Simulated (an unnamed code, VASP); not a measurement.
One calculation of AlNiC, two programs

The input INCAR:

```
PREC     = Accurate       # precision mode
ENCUT    = 520            # plane-wave cutoff, eV
EDIFF    = 1E-6           # SCF threshold, eV
ISMEAR   = -1             # smearing method
SIGMA    = 0.025          # smearing width, eV
LREAL    = False          # projectors in reciprocal space
LASPH    = True           # aspherical terms in the spheres
NELM     = 100            # most SCF steps
ALGO     = Fast           # electronic algorithm
ISIF     = 2              # what is computed and relaxed
LWAVE    = False          # write WAVECAR
LCHARG   = False          # write CHGCAR
GGA      = PE             # functional
NBANDS   = 26             # bands
```

Contents of KPOINTS:

```
regular mesh
0
Gamma
  6 6 6
```

Contents of POSCAR:

```
AlNiC
1.0
    0.0000000000      3.4022370000      0.0000000000
    3.4022370000      0.0000000000      0.0000000000
    1.7011190000      1.7011190000     -5.8555690000
Ni Al C
2 2 2
Direct
    0.5829000000      0.5829000000      0.8342000000
    0.3329000000      0.8329000000      0.3342000000
    0.1686000000      0.1686000000      0.6628000000
    0.9186000000      0.4186000000      0.1628000000
    0.0000000000      0.0000000000      0.0000000000
    0.7500000000      0.2500000000      0.5000000000
```

Input for the unnamed code:

```yaml
crystal:
  lattice:
    - [0.0, 3.402237, 0.0]
    - [3.402237, 0.0, 0.0]
    - [1.701119, 1.701119, -5.855569]
  atoms:
    - { symbol: Ni, position: [0.5829, 0.5829, 0.8342] }
    - { symbol: Ni, position: [0.3329, 0.8329, 0.3342] }
    - { symbol: Al, position: [0.1686, 0.1686, 0.6628] }
    - { symbol: Al, position: [0.9186, 0.4186, 0.1628] }
    - { symbol: C, position: [0.0, 0.0, 0.0] }
    - { symbol: C, position: [0.75, 0.25, 0.5] }
  symmetry: { tolerance: 0.0003 }
kpoints:
  mp_grid: { grid: [6, 6, 6], shift: [0, 0, 0] }
magnetization:
  spin_polarized: false
scf:
  occupations: { method: fermi_dirac, width: 0.025 }
  n_extra_bands: 4
hamiltonian:
  pseudopotentials: { kind: paw }
  xc: pbe
basis:
  ecutwfc: 420
output:
  forces: true
  stress: true
  eigenvalues: true
```

The cell was built by a generator and needn't be a form met in nature.

Alike in both runs: task single point; functional PBE; k mesh 6 × 6 × 6; occupations fermi-dirac, width 0.025 eV; no spin polarisation.

|  | VASP | unnamed code |
| --- | --- | --- |
| version | VASP 6.6.1 | unnamed code |
| potentials or method | VASP PAW PBE potentials, release 64 (Ni, Al, C) | PAW plane waves |
| plane-wave cutoff (eV) | 520 | 420 |
| valence electrons in the cell | 34 | 50 |

The unnamed code gave:

| Item | Value |
| --- | --- |
| gap on the k mesh at the Fermi level (eV) | none |
| pressure (GPa) | -1.8 |
| largest component of the traceless stress (GPa) | 0.34 |
| rms of the force components (eV/Å) | 0.183 |

Question: Which values does VASP return?

Answer: gap on the k mesh at the Fermi level (eV): none; pressure (GPa): -1.9; largest component of the traceless stress (GPa): 0.39; rms of the force components (eV/Å): 0.182.

Atom by atom the forces differ by 0.001 eV/Å (rms over components). A gap of «none» marks a metal or a gap that the smearing closes. With one functional, cell and mesh, what is left measures potentials, basis and numerics. The two sets of potentials don't hold the same shells in valence.

Spin polarisation is off, so any magnetic state and its effect on volume and gap are missing.
